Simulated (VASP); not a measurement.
**VASP 6.6.1 run: NaCl**

INCAR

```
LREAL = .FALSE.
EDIFF = 1E-7
GGA = PE
ISIF = 2
LCHARG = .FALSE.
ENCUT = 520
PREC = Accurate
ISMEAR = -1
IBRION = -1
LASPH = .TRUE.
NBANDS = 14
SIGMA = 0.02
LWAVE = .FALSE.
NELM = 5
NSW = 0
```

KPOINTS

```
KPOINTS created by Atomic Simulation Environment
0
Gamma
8 8 8
0 0 0
```

POSCAR

```
Na Cl
 1.0000000000000000
     0.0000000000000000    2.8340890571999999    2.8026988303000002
     2.8340890571999999    0.0000000000000000    2.8026988303000002
     2.8340890571999999    2.8340890571999999    0.0000000000000000
 Na  Cl
   1   1
Cartesian
  0.0000000000000000  0.0000000000000000  0.0000000000000000
  2.8340890571999999  2.8340890571999999  2.8026988302999998
```

The recommended PBE PAW datasets give the neutral cell 14 valence electrons.

Command

```
mpirun -np 1 vasp_std
```

OSZICAR

```
N       E                     dE             d eps       ncg     rms          rms(c)
DAV:   1     0.100045503658E+03    0.10005E+03   -0.71958E+03  1658   0.101E+03
DAV:   2     0.148877361123E+01   -0.98557E+02   -0.91017E+02  1792   0.263E+02
DAV:   3    -0.684232750886E+01   -0.83311E+01   -0.82788E+01  2120   0.721E+01
DAV:   4    -0.697116010957E+01   -0.12883E+00   -0.12879E+00  1942   0.966E+00
DAV:   5    -0.697384484531E+01   -0.26847E-02   -0.26845E-02  2154   0.142E+00
   1 F= -.69738448E+01 E0= -.69738448E+01  d E =-.434746E-11
```

Standard output (part)

```
POSCAR found type information on POSCAR NaCl
 POSCAR found :  2 types and       2 ions
 LDA part: xc-table for (Slater+PW92), standard interpolation
 POSCAR, INCAR and KPOINTS ok, starting setup
 WAVECAR not read
 entering main loop
|     The electronic self-consistency was not achieved in the given           |
|     number of steps (NELM). The forces and other quantities evaluated       |
|     might not be reliable so examine the results carefully. If you find     |
|     spurious results, we suggest increasing NELM, if you were close to      |
|     convergence or switching to a different ALGO or adjusting the           |
|     density mixing parameters otherwise.                                    |
```

It didn't converge.

Q: What is wrong with this input?

A: Too few electronic steps. It didn't converge.

The VASP run behind this (2 atoms in its input) lasted 15 s of wall time on one MPI rank of Intel Xeon Platinum 8488C. The host was shared, so the time is rough.
